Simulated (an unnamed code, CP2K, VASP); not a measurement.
## Code comparison for Al3Sc (P1, 4 atoms in the cell)

Self-consistent single point, at a second geometry (atoms moved at random). First geometry:

```
CELL_PARAMETERS angstrom
      4.07827     0.00000     0.00000
      0.00000     4.07827     0.00000
      0.00000     0.00000     4.07827
ATOMIC_POSITIONS crystal
  Sc 0.00000 0.00000 0.00000
  Al 0.00000 0.50000 0.50000
  Al 0.50000 0.00000 0.50000
  Al 0.50000 0.50000 0.00000
```

Second geometry:
```xyz
4
Lattice="4.0783 0.0000 0.0000 0.0000 4.0783 0.0000 0.0000 0.0000 4.0783" Properties=species:S:1:pos:R:3 pbc="T T T"
Sc    -0.0063     0.0197    -0.0267
Al     0.0852     2.0278     2.0152
Al     2.0373    -0.0348     2.0440
Al     1.9620     2.0656     0.0458
```

Shared settings, as the unnamed code writes them: kpoints.mp_grid.grid = 8 8 8; scf.occupations.method = gaussian; scf.occupations.width = 0.272 eV. Potentials and cutoffs stand in the table.

| code | model | ΔF from the first geometry (meV/atom) | pressure (GPa) | largest force (eV/Å) | cutoff |
|---|---|---|---|---|---|
| CP2K | PBE, GPW, DZVP-MOLOPT-PBE-GTH basis, GTH-PBE potentials (POTENTIAL_UZH) | 17.1 | 2.28 | 0.737 | grid 600 Ry |
| VASP | PBE, VASP's PBE PAW potentials (set 64) | 17.3 | 2.18 | 0.746 | 300 eV |
| unnamed code | PBE, default PAW files | 17.2 | 2.30 | 0.741 | 420 eV |

Size of the force on each atom (eV/Å): Sizes of forces hide their directions.

| code | Sc1 | Al2 | Al3 | Al4 |
|---|---|---|---|---|
| CP2K | 0.344 | 0.612 | 0.269 | 0.737 |
| VASP | 0.344 | 0.618 | 0.270 | 0.746 |
| unnamed code | 0.343 | 0.613 | 0.267 | 0.741 |

The spread over the programs that give each value: ΔF from the first geometry within 0.2 meV/atom; pressure within 0.12 GPa; largest force within 0.009 eV/Å.

CP2K uses small atom-centred bases, whose incompleteness enters pressures, forces and empty levels differently from a plane-wave cutoff. The unnamed code's pressure is given at a fixed set of plane waves, as the other plane-wave codes print theirs; with its correction for the finite basis it is 2.36 GPa.

VASP's run is marked for a possible Pulay error in its stress at this cutoff; no cutoff test was made.

The starting cell has typed, rounded lattice constants, without a prior relaxation at this level. Its lattice was rescaled by a random factor within 2.5 % of one. For this run, on top of that: atoms moved at random.

Left out of this page: SIESTA (not drawn, or without a comparable value).

Keys are those of the unnamed code.
